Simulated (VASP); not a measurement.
Input:

```
CsSnI3
1.0
    6.24034     0.00000     0.00000
    0.00000     6.24034     0.00000
    0.00000     0.00000     6.24034
Cs Sn I
1 1 3
Direct
  0.00000   0.00000   0.00000
  0.50000   0.50000   0.50000
  0.50000   0.00000   0.50000
  0.00000   0.50000   0.50000
  0.50000   0.50000   0.00000
```

Level of theory: PBE GGA, VASP's PBE PAW potentials (set 64) (plane waves; VASP). Numerical set-up: 480 eV cut-off, 6×6×6 Γ-centred mesh, Gaussian smearing of 0.050 eV, potentials Cs_sv Sn_d I.

Stress in GPa, positive for a compressed cell; the cube axes lie along x, y and z, and the ions stay on their sites.

| strain | σxx | σyy | σzz |
|---|---|---|---|
| none | 0.35 | 0.35 | 0.35 |
| εxx = +0.5 %, εyy = +0.5 % | 0.13 | 0.13 | 0.30 |
| εxx = -0.5 %, εyy = -0.5 % | 0.59 | 0.59 | 0.41 |
| εxx = -1.0 %, εyy = -1.0 % | 0.84 | 0.84 | 0.47 |
| εxx = +1.5 %, εyy = +1.5 % | -0.26 | -0.26 | 0.19 |
| εxx = -1.5 %, εyy = -1.5 % | 1.11 | 1.11 | 0.53 |
| εxx = +2.0 %, εyy = +2.0 % | -0.44 | -0.44 | 0.14 |
| εxx = -2.0 %, εyy = -2.0 % | 1.39 | 1.39 | 0.59 |

**Question.** Fit C11 and C12 to these rows, and predict the stress for εxx = -3.0 %, εyy = -3.0 %.

**Answer.** Least squares on Δσ_i = −C11 ε_i − C12 (ε_j + ε_k) over all components shown gives C11 = 40 GPa and C12 = 6 GPa, and so σxx, σyy, σzz = 1.73, 1.73, 0.69 GPa. The run gave 1.98, 1.98, 0.73 GPa; the difference holds the non-linear terms and numerical noise.

Left out are shears, moved atoms, failed runs and, from the fit, strains over 2.5 %.

The compound is CsSnI3 in the cubic perovskite structure, the ideal cubic form; the compound distorts at low or room temperature.
